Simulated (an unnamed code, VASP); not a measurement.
**Cross-check of Te2Mo between VASP and the unnamed code**

One calculation is typed for both programs; each brings its own data sets. How far apart do they land? The cell is taken from a series of runs on this material, whose earlier steps may have relaxed, scaled, displaced or heated it; both programs get it as it stands.

Main program and level: unnamed code; plane waves, with VASP 6.6.1 beside it; PBEsol.

## 1. Starting point

The cell holds 3 atoms: 1 Mo and 2 Te. Its edges and angles: a = 3.430 Å, b = 3.533 Å, c = 30.424 Å, α = 90.0°, β = 90.0°, γ = 119.0°. Vacuum lies along c.

## 2. VASP: zone-centre phonons, PBEsol

Second derivatives magnify differences that forces hide, and they need a tight electronic threshold.

Lines of VASP's logs that name or quote its potential files are left out.

INCAR reads:

```
SYSTEM = Te2Mo
PREC = Accurate
ENCUT = 500
EDIFF = 1E-08
NELM = 120
ISMEAR = 1
SIGMA = 0.2
LREAL = .FALSE.
ALGO = Normal
GGA = PS
NBANDS = 19
LASPH = .TRUE.
LORBIT = 11
LWAVE = .FALSE.
LCHARG = .FALSE.
ISIF = 2
IBRION = 8
GGA_COMPAT = .FALSE.
NELMDL = -8
KPAR = 2
```

POSCAR reads:

```
Te2Mo
1.0
    3.4296028271      0.0000000000      0.0000000000
   -1.7148014135      3.0889281000      0.0000000000
    0.0000000000      0.0000000000     30.4240000000
Mo Te
1 2
Direct
    0.0000000000      0.0000000000      0.3286878780
    0.3294170426      0.6588340851      0.3889218791
    0.6705829574      0.3411659149      0.2684538769
```

KPOINTS reads:

```
Automatic mesh
0
Gamma
15 15 1
0 0 0
```

The projector-augmented-wave data sets are Mo_sv and Te (PBE family, release 64).

Run with:

```bash
$ mpirun -np 2 vasp_std
```

Numbers of over 12 decimals in the logs are rounded to 6 here.

Log:

```text
[banner, memory and clock lines left out]
running    2 mpi-ranks, on    1 nodes
 distrk:  each k-point on    1 cores,    2 groups
 distr:  one band on    1 cores,    1 groups

 POSCAR found type information on POSCAR MoTe
 POSCAR found :  2 types and       3 ions
|                                                                             |
|               ----> ADVICE to this user running VASP <----                  |
|                                                                             |
|     You enforced a specific xc type in the INCAR file but a different       |
|     [... a line on the potential file left out ...]
|     I HOPE YOU KNOW WHAT YOU ARE DOING!                                     |
|                                                                             |

 LDA part: xc-table for (Slater+PW92), standard interpolation
 POSCAR, INCAR and KPOINTS ok, starting setup
 FFT: planning ... GRIDC
 FFT: planning ... GRID_SOFT
 FFT: planning ... GRID
 WAVECAR not read
 entering main loop
       N       E                     dE             d eps       ncg     rms          rms(c)
DAV:   1     0.129719350043E+03    0.12972E+03   -0.11953E+04  3456   0.965E+02
DAV:   2    -0.888138222348E+01   -0.13860E+03   -0.13639E+03  3462   0.191E+02
DAV:   3    -0.195904615740E+02   -0.10709E+02   -0.10610E+02  3367   0.466E+01
DAV:   4    -0.198204758106E+02   -0.23001E+00   -0.22936E+00  3638   0.707E+00
DAV:   5    -0.198229278662E+02   -0.24521E-02   -0.24517E-02  3387   0.812E-01
DAV:   6    -0.198229933342E+02   -0.65468E-04   -0.65467E-04  3669   0.106E-01
DAV:   7    -0.198229941913E+02   -0.85711E-06   -0.85678E-06  3383   0.124E-02
DAV:   8    -0.198229942183E+02   -0.26985E-07   -0.26637E-07  3682   0.163E-03    0.158E+01
DAV:   9    -0.193756289492E+02    0.44737E+00   -0.50139E+00  2495   0.125E+01    0.616E+00
DAV:  10    -0.194144033202E+02   -0.38774E-01   -0.60236E+00  2593   0.110E+01    0.476E+00
DAV:  11    -0.190682703035E+02    0.34613E+00   -0.18446E+00  2548   0.655E+00    0.144E+00
DAV:  12    -0.190725358108E+02   -0.42655E-02   -0.11743E-01  2981   0.182E+00    0.874E-01
DAV:  13    -0.190652190505E+02    0.73168E-02   -0.41743E-02  2688   0.116E+00    0.190E-01
DAV:  14    -0.190652039565E+02    0.15094E-04   -0.12439E-03  3136   0.208E-01    0.112E-01
[...]
DAV:  24    -0.190658747608E+02   -0.51879E-05   -0.15748E-07  2775   0.104E-03    0.145E-03
DAV:  25    -0.190658768917E+02   -0.21309E-05   -0.18025E-08  2464   0.397E-04    0.536E-04
DAV:  26    -0.190658784366E+02   -0.15449E-05   -0.15629E-08  2293   0.410E-04    0.450E-04
DAV:  27    -0.190658791027E+02   -0.66613E-06   -0.53968E-09  2439   0.341E-04    0.365E-04
DAV:  28    -0.190658792944E+02   -0.19171E-06    0.12232E-09  2129   0.133E-04    0.136E-04
DAV:  29    -0.190658793562E+02   -0.61759E-07    0.20744E-09  1952   0.116E-04    0.588E-05
DAV:  30    -0.190658793721E+02   -0.15909E-07    0.26026E-09  1804   0.414E-05    0.338E-05
DAV:  31    -0.190658793787E+02   -0.66298E-08    0.26683E-09  1629   0.194E-05
   1 F= -.19065879E+02 E0= -.19066860E+02  d E =0.294252E-02
 Linear response reoptimize wavefunctions to high precision
DAV:   1    -0.190658793807E+02   -0.20145E-08    0.26879E-09  1903   0.115E-05
DAV:   2    -0.190658793807E+02    0.18190E-10    0.27114E-09  1538   0.365E-06
DAV:   3    -0.190658793807E+02   -0.18190E-10    0.27064E-09  1507   0.181E-06
 Linear response DOF=           6
 Linear response progress:
  Degree of freedom:   1/  6
       N       E                     dE             d eps       ncg     rms          rms(c)
RMM:   1    -0.778506862900E+00   -0.77851E+00    0.42149E+00  2620   0.212E+01
RMM:   2    -0.576988116287E+00    0.20152E+00   -0.30910E-01  3690   0.381E+00    0.114E-01
RMM:   3    -0.577708853301E+00   -0.72074E-03   -0.59119E-03  4752   0.512E-01    0.580E-02
RMM:   4    -0.577083789468E+00    0.62506E-03   -0.48511E-04  5330   0.136E-01    0.237E-02
RMM:   5    -0.576900626587E+00    0.18316E-03   -0.78131E-05  5427   0.455E-02    0.463E-03
RMM:   6    -0.576944881080E+00   -0.44254E-04   -0.14154E-05  5201   0.158E-02    0.235E-03
RMM:   7    -0.576955872149E+00   -0.10991E-04   -0.33533E-06  5276   0.683E-03    0.123E-03
RMM:   8    -0.576973635036E+00   -0.17763E-04   -0.16930E-06  4966   0.368E-03    0.557E-04
RMM:   9    -0.576974934037E+00   -0.12990E-05    0.20322E-07  5277   0.167E-03    0.650E-05
RMM:  10    -0.576974877853E+00    0.56184E-07   -0.20372E-07  5829   0.846E-04    0.840E-05
RMM:  11    -0.576975587926E+00   -0.71007E-06   -0.16727E-08  5349   0.476E-04    0.420E-05
RMM:  12    -0.576976314191E+00   -0.72626E-06    0.13832E-07  5389   0.305E-04    0.121E-05
RMM:  13    -0.576976557870E+00   -0.24368E-06   -0.82024E-10  5869   0.167E-04    0.714E-06
RMM:  14    -0.576976907723E+00   -0.34985E-06    0.40274E-08  5230   0.110E-04    0.611E-06
RMM:  15    -0.576976771979E+00    0.13574E-06   -0.77652E-09  4906   0.633E-05    0.339E-06
RMM:  16    -0.576976772337E+00   -0.35818E-09    0.99710E-09  5460   0.351E-05    0.450E-06
 first order change of Fermi-energy   0.59871E-03
 force on displaced ion       1 direction 1 :  -8.193   0.000   0.000
 Linear response progress:
  Degree of freedom:   2/  6
       N       E                     dE             d eps       ncg     rms          rms(c)
[...]
RMM:  14    -0.583128317233E+00   -0.25452E-06   -0.38033E-08  5405   0.951E-05    0.478E-06
RMM:  15    -0.583128326873E+00   -0.96401E-08   -0.21190E-08  5813   0.539E-05    0.269E-06
 first order change of Fermi-energy   0.20552E-02
 force on displaced ion       1 direction 2 :  -0.000  -7.277   0.448
 Linear response progress:
  Degree of freedom:   3/  6
       N       E                     dE             d eps       ncg     rms          rms(c)
RMM:   1    -0.916813633098E+00   -0.91681E+00    0.47783E+00  2509   0.220E+01
RMM:   2    -0.720340030121E+00    0.19647E+00   -0.32096E-01  3714   0.387E+00    0.143E-01
RMM:   3    -0.720355278294E+00   -0.15248E-04   -0.55782E-03  4724   0.526E-01    0.783E-02
RMM:   4    -0.719596526166E+00    0.75875E-03   -0.47494E-04  5433   0.146E-01    0.462E-02
RMM:   5    -0.719266397497E+00    0.33013E-03   -0.81649E-05  5210   0.514E-02    0.159E-02
RMM:   6    -0.719265398216E+00    0.99928E-06   -0.22209E-05  5402   0.190E-02    0.506E-03
RMM:   7    -0.719289278123E+00   -0.23880E-04   -0.64683E-06  4839   0.927E-03    0.449E-03
RMM:   8    -0.719294953016E+00   -0.56749E-05   -0.47363E-07  5238   0.393E-03    0.330E-03
RMM:   9    -0.719295856212E+00   -0.90320E-06    0.10123E-06  5832   0.177E-03    0.291E-03
RMM:  10    -0.719298466227E+00   -0.26100E-05   -0.42781E-08  4544   0.180E-03    0.824E-04
RMM:  11    -0.719297602702E+00    0.86353E-06    0.29534E-07  5121   0.686E-04    0.125E-04
RMM:  12    -0.719298254148E+00   -0.65145E-06    0.14678E-08  5110   0.414E-04    0.775E-05
RMM:  13    -0.719298500629E+00   -0.24648E-06    0.27044E-07  4800   0.352E-04    0.922E-05
RMM:  14    -0.719298434393E+00    0.66236E-07   -0.11835E-07  4928   0.175E-04    0.399E-05
RMM:  15    -0.719298427882E+00    0.65113E-08   -0.68280E-08  4763   0.192E-04    0.144E-05
 first order change of Fermi-energy   0.11591E-02
 force on displaced ion       1 direction 3 :   0.000   0.447 -16.374
 Linear response progress:
  Degree of freedom:   4/  6
       N       E                     dE             d eps       ncg     rms          rms(c)
RMM:   1    -0.395404110079E-01   -0.39540E-01   -0.12338E-02 10598   0.917E-01
RMM:   2    -0.361646053277E-01    0.33758E-02   -0.40392E-03  7362   0.300E-01    0.691E-02
RMM:   3    -0.362231772581E-01   -0.58572E-04   -0.27697E-04  7291   0.740E-02    0.395E-02
RMM:   4    -0.362286519236E-01   -0.54747E-05   -0.22737E-05  7632   0.233E-02    0.245E-02
RMM:   5    -0.362379026387E-01   -0.92507E-05   -0.66292E-06  7158   0.155E-02    0.261E-03
RMM:   6    -0.362318191496E-01    0.60835E-05   -0.47374E-07  7845   0.405E-03    0.830E-04
RMM:   7    -0.362287663157E-01    0.30528E-05   -0.54078E-08  7694   0.107E-03    0.582E-04
RMM:   8    -0.362283164656E-01    0.44985E-06   -0.15379E-08  7309   0.444E-04    0.445E-04
RMM:   9    -0.362280305152E-01    0.28595E-06   -0.16339E-09  7381   0.226E-04    0.765E-05
RMM:  10    -0.362280123186E-01    0.18197E-07   -0.54103E-09  8316   0.684E-05    0.366E-05
RMM:  11    -0.362280077331E-01    0.45855E-08   -0.19375E-09  7492   0.201E-05    0.506E-06
 first order change of Fermi-energy  -0.22191E-03
 force on displaced ion       2 direction 1 :  -5.063   0.004   0.000
 Linear response progress:
  Degree of freedom:   5/  6
       N       E                     dE             d eps       ncg     rms          rms(c)
RMM:   1    -0.408433467659E-01   -0.40843E-01   -0.99766E-03  6037   0.932E-01
RMM:   2    -0.373928569947E-01    0.34505E-02   -0.41661E-03  4153   0.302E-01    0.706E-02
RMM:   3    -0.374537751183E-01   -0.60918E-04   -0.27985E-04  4095   0.772E-02    0.413E-02
RMM:   4    -0.374621335403E-01   -0.83584E-05   -0.22461E-05  4190   0.263E-02    0.254E-02
RMM:   5    -0.374766257343E-01   -0.14492E-04   -0.17162E-05  3846   0.224E-02    0.139E-02
RMM:   6    -0.374735696397E-01    0.30561E-05   -0.32820E-06  3836   0.139E-02    0.207E-03
RMM:   7    -0.374679083078E-01    0.56613E-05   -0.27570E-07  4425   0.397E-03    0.810E-04
RMM:   8    -0.374659544263E-01    0.19539E-05   -0.27075E-08  4325   0.804E-04    0.580E-04
RMM:   9    -0.374657301257E-01    0.22430E-06   -0.21121E-09  4299   0.282E-04    0.203E-04
RMM:  10    -0.374654933765E-01    0.23675E-06   -0.24863E-09  4521   0.114E-04    0.250E-05
RMM:  11    -0.374654769145E-01    0.16462E-07    0.15808E-09  4392   0.253E-05    0.159E-05
RMM:  12    -0.374654734678E-01    0.34467E-08   -0.61223E-10  4162   0.146E-05    0.518E-06
 first order change of Fermi-energy   0.56579E-01
 force on displaced ion       2 direction 2 :  -0.000  -4.732   0.224
 Linear response progress:
  Degree of freedom:   6/  6
       N       E                     dE             d eps       ncg     rms          rms(c)
RMM:   1    -0.916909395734E-01   -0.91691E-01    0.19608E-02  5996   0.110E+00
RMM:   2    -0.869702600061E-01    0.47207E-02   -0.63127E-03  4187   0.365E-01    0.186E-01
RMM:   3    -0.869249332095E-01    0.45327E-04   -0.10524E-03  3814   0.175E-01    0.173E-01
RMM:   4    -0.868581179864E-01    0.66815E-04   -0.21044E-04  3808   0.836E-02    0.109E-01
RMM:   5    -0.869052608329E-01   -0.47143E-04   -0.10865E-04  3806   0.594E-02    0.931E-02
RMM:   6    -0.868866239559E-01    0.18637E-04   -0.88846E-05  3798   0.570E-02    0.894E-03
RMM:   7    -0.868880570361E-01   -0.14331E-05   -0.83231E-06  4347   0.151E-02    0.840E-03
RMM:   8    -0.868871975410E-01    0.85950E-06   -0.45957E-07  4187   0.338E-03    0.566E-03
RMM:   9    -0.868880042895E-01   -0.80675E-06   -0.63903E-08  4394   0.122E-03    0.300E-03
RMM:  10    -0.868890475421E-01   -0.10433E-05   -0.95198E-08  3913   0.164E-03    0.853E-04
RMM:  11    -0.868893221457E-01   -0.27460E-06   -0.53905E-09  4288   0.438E-04    0.506E-04
RMM:  12    -0.868907323967E-01   -0.14103E-05   -0.16176E-08  4054   0.382E-04    0.784E-04
RMM:  13    -0.868922964864E-01   -0.15641E-05   -0.21103E-08  4465   0.255E-04    0.221E-04
RMM:  14    -0.868928404725E-01   -0.54399E-06   -0.90045E-09  4276   0.142E-04    0.405E-04
RMM:  15    -0.868930816432E-01   -0.24117E-06   -0.19462E-08  4537   0.129E-04    0.271E-05
RMM:  16    -0.868931290715E-01   -0.47428E-07   -0.66395E-08  4595   0.621E-05    0.112E-04
RMM:  17    -0.868932361087E-01   -0.10704E-06   -0.10538E-08  4498   0.666E-05    0.347E-05
RMM:  18    -0.868932279747E-01    0.81340E-08   -0.33995E-08  4463   0.382E-05    0.108E-05
 first order change of Fermi-energy  -0.20150E+00
 force on displaced ion       2 direction 3 :   0.000   0.223 -10.128
 Linear response finished
```

Parts of OUTCAR (step 2):

```text
ion  position               nearest neighbor table
   1  0.000  0.000  0.329-   3 2.72   2 2.72   3 2.72   2 2.72   3 2.74   2 2.74
   2  0.329  0.659  0.389-   1 2.72   1 2.72   1 2.74
   3  0.671  0.341  0.268-   1 2.72   1 2.72   1 2.74

  LATTYP: Found a base centered orthorhombic cell.
 ALAT       =     3.4296028271
 B/A-ratio  =     1.8013328398
 C/A-ratio  =     8.8709980525

 Subroutine GETGRP returns: Found  4 space group operations
 (whereof  2 operations were pure point group operations)

The static configuration has the point symmetry C_1h.
 The point group associated with its full space group is C_2h.

 Found     64 irreducible k-points:

   k-points           NKPTS =     64   k-points in BZ     NKDIM =     64   number of bands    NBANDS=     19

   dimension x,y,z NGX =    28 NGY =   28 NGZ =  224
   dimension x,y,z NGXF=    56 NGYF=   56 NGZF=  448

   ENCUT  =  500.0 eV  36.75 Ry    6.06 a.u.   6.25  6.44 55.47*2*pi/ulx,y,z

   NELECT =      26.0000    total number of electrons

 k-points in reciprocal lattice and weights: Automatic mesh
   0.00000000  0.00000000  0.00000000       0.004
   0.06666667 -0.00000000  0.00000000       0.018
   0.13333333  0.00000000  0.00000000       0.018
   0.20000000  0.00000000  0.00000000       0.018
   0.26666667  0.00000000  0.00000000       0.018
   0.33333333  0.00000000  0.00000000       0.018
   0.40000000  0.00000000  0.00000000       0.018
   0.46666667  0.00000000  0.00000000       0.018
   0.00000000  0.06666667  0.00000000       0.009
[...]
0.00000000  0.46666667  0.00000000       0.009
   0.06666667  0.46666667  0.00000000       0.009

 average (electrostatic) potential at core
       1 -83.1384       2 -95.8828       3 -95.8828

  Total        0.1139886     -2.1375650      0.0894219     -0.0000000     -0.0007234     -0.0000000
  in kB        0.5666359    -10.6258082      0.4445150     -0.0000000     -0.0035958     -0.0000000
  external PRESSURE =      -3.2048858 kB  Pullay stress =       0.0000000 kB

  energy-cutoff  :      500.00
  volume of cell :      322.31
      direct lattice vectors                 reciprocal lattice vectors
     3.429602827  0.000000000  0.000000000     0.291578953  0.161868449  0.000000000
    -1.714801414  3.088928100  0.000000000     0.000000000  0.323736898  0.000000000
     0.000000000  0.000000000 30.424000000     0.000000000  0.000000000  0.032868788

 POSITION                                       TOTAL-FORCE (eV/Angst)
 -----------------------------------------------------------------------------------
      0.00000      0.00000     10.00000         0.000000      0.000000      0.000000
      0.00000      2.03509     11.83256        -0.000000     -0.000409      0.026669
      1.71480      1.05384      8.16744         0.000000      0.000409     -0.026669
 -----------------------------------------------------------------------------------
    total drift:                               -0.000000      0.000001      0.000048

 Eigenvectors and eigenvalues of the dynamical matrix
 ----------------------------------------------------

   1 f  =    7.580758 THz    47.631306 2PiTHz  252.866861 cm-1    31.351481 meV
             X         Y         Z           dx          dy          dz
      0.000000  0.000000 10.000000     0.000000    0.041874   -0.851507
      0.000000  2.035091 11.832559    -0.000000   -0.018284    0.369130
      1.714801  1.053837  8.167441    -0.000000   -0.018284    0.369130

   2 f  =    5.357002 THz    33.659038 2PiTHz  178.690363 cm-1    22.154771 meV
             X         Y         Z           dx          dy          dz
      0.000000  0.000000 10.000000     0.852824    0.000000    0.000000
      0.000000  2.035091 11.832559    -0.369250   -0.000000   -0.000000
      1.714801  1.053837  8.167441    -0.369250   -0.000000   -0.000000

   3 f  =    5.041668 THz    31.677734 2PiTHz  168.171939 cm-1    20.850654 meV
             X         Y         Z           dx          dy          dz
      0.000000  0.000000 10.000000    -0.000000    0.851658    0.041996
      0.000000  2.035091 11.832559     0.000000   -0.368956   -0.018143
      1.714801  1.053837  8.167441     0.000000   -0.368956   -0.018143

   4 f  =    4.810032 THz    30.222324 2PiTHz  160.445408 cm-1    19.892686 meV
             X         Y         Z           dx          dy          dz
      0.000000  0.000000 10.000000    -0.000000    0.000000   -0.000000
      0.000000  2.035091 11.832559    -0.000000   -0.024886    0.706669
      1.714801  1.053837  8.167441     0.000000    0.024886   -0.706669

   5 f  =    3.401305 THz    21.371032 2PiTHz  113.455336 cm-1    14.066663 meV
             X         Y         Z           dx          dy          dz
      0.000000  0.000000 10.000000    -0.000000    0.000000    0.000000
      0.000000  2.035091 11.832559     0.707107    0.000000    0.000000
      1.714801  1.053837  8.167441    -0.707107   -0.000000   -0.000000

   6 f  =    3.339751 THz    20.984272 2PiTHz  111.402089 cm-1    13.812092 meV
             X         Y         Z           dx          dy          dz
      0.000000  0.000000 10.000000     0.000000    0.000000   -0.000000
      0.000000  2.035091 11.832559     0.000000   -0.706669   -0.024886
      1.714801  1.053837  8.167441    -0.000000    0.706669    0.024886

   7 f/i=    0.000121 THz     0.000758 2PiTHz    0.004025 cm-1     0.000499 meV
             X         Y         Z           dx          dy          dz
      0.000000  0.000000 10.000000    -0.000000   -0.134875    0.504994
      0.000000  2.035091 11.832559    -0.000000   -0.155565    0.582404
      1.714801  1.053837  8.167441    -0.000000   -0.155565    0.582404

   8 f/i=    0.002168 THz     0.013619 2PiTHz    0.072303 cm-1     0.008964 meV
             X         Y         Z           dx          dy          dz
      0.000000  0.000000 10.000000    -0.000000    0.504712    0.134733
      0.000000  2.035091 11.832559    -0.000000    0.582526    0.155627
      1.714801  1.053837  8.167441    -0.000000    0.582526    0.155627

   9 f/i=    0.003206 THz     0.020141 2PiTHz    0.106928 cm-1     0.013257 meV
             X         Y         Z           dx          dy          dz
      0.000000  0.000000 10.000000     0.522198    0.000000    0.000000
      0.000000  2.035091 11.832559     0.603038    0.000000    0.000000
      1.714801  1.053837  8.167441     0.603038    0.000000    0.000000

 ELASTIC MODULI CONTR FROM IONIC RELAXATION (kBar)
 Direction    XX          YY          ZZ          XY          YZ          ZX
 --------------------------------------------------------------------------------
 XX         -98.0582    -61.6754   -175.7120     -0.0000     68.0212      0.0000
 YY         -61.6754   -106.5627   -187.5873     -0.0000    -57.7326     -0.0000
 ZZ        -175.7120   -187.5873   -402.5068     -0.0000      7.5802      0.0000
 XY          -0.0000     -0.0000     -0.0000    -23.2137     -0.0000     61.3946
 YZ          68.0212    -57.7326      7.5802     -0.0000   -196.2669     -0.0000
 ZX           0.0000     -0.0000      0.0000     61.3946     -0.0000   -162.3739
 --------------------------------------------------------------------------------
```

This run has no spin polarisation, so a moment on Mo, if there is one, isn't seen.

[end of part 1 of 2]

[Lines on the potential files, build, host, timing and source positions are cut from VASP's logs without a mark.]

[Logs are printed without paths, hosts, clocks, repeated set-up lines and the standing remarks that a program may print on its own settings, such as how far it seeks lower states.]

[Hosts, paths, dates, database ids (printed as entryN), source tags and the programs' standing remarks are cut or masked in the printed files.]

[VASP runs that did not converge can be left out without a line of their own.]
